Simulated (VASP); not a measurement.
Here is a VASP 6.6.1 calculation.

Contents of INCAR:

```
SYSTEM = GaBAs2
PREC = Accurate
ENCUT = 600
EDIFF = 1E-6
ISMEAR = 0
SIGMA = 0.02
LREAL = .False.
LASPH = .True.
NELM = 80
ALGO = Fast
ISIF = 3
LWAVE = .False.
LCHARG = .False.
GGA = PS
IBRION = 2
NSW = 40
EDIFFG = -0.01
```

The input KPOINTS:

```
regular mesh
0
Gamma
  3 3 3
  0 0 0
```

Contents of POSCAR:

```
GaBAs2
1.0
    0.0000000000      2.6317955300     -2.6317955300
   -2.6317955300      2.6317955300      0.0000000000
    2.6317955300      5.2635910500      2.6317955300
Ga B As
1 1 2
Direct
    0.0000000000      0.0000000000      0.0000000000
    0.5000000000      0.5000000000      0.5000000000
    0.6250000000      0.6250000000      0.1250000000
    0.1250000000      0.1250000000      0.6250000000
```

Potentials or basis: VASP PAW PBE potentials, release 64 (Ga_d, B, As).

Launch:

```bash
$ cat potpaw_PBE.64/Ga_d/POTCAR potpaw_PBE.64/B/POTCAR potpaw_PBE.64/As/POTCAR > POTCAR
$ mpirun -np 1 vasp_std > vasp.out
```

**Question.** What does it give for the relaxed volume?

**Answer.** 18.21 Å³/atom.

**Question.** What does it give for the relaxed cell?

**Answer.** a = 3.736 Å, b = 3.736 Å, c = 6.402 Å, α = 73.04°, β = 73.04°, γ = 60.00°.

**Question.** Estimate the band gap on the k mesh.

**Answer.** 0.20 eV, direct.

Final structure:
```
Ga B As
1.0
     0.00000    2.64153   -2.64153
    -2.64153    2.64153    0.00000
     2.59978    5.24132    2.59978
Ga B As
1 1 2
Direct
  0.00003 0.00003 0.99992
  0.50134 0.50134 0.49598
  0.61444 0.61444 0.15669
  0.13420 0.13420 0.59740
```

Caveat: the k mesh is coarse (spacing up to 0.66 Å⁻¹), so the values aren't converged; the PAW data sets were made with another functional, which shifts forces and pressure a little; an odd mesh through Γ misses points on the zone boundary, where band edges often lie.

The PBEsol cell relaxation behind this (4 atoms in its input) needed 1.9 min of wall time on one MPI rank of Intel Xeon Platinum 8488C (Sapphire Rapids). The host was shared with other jobs, which can slow a run.
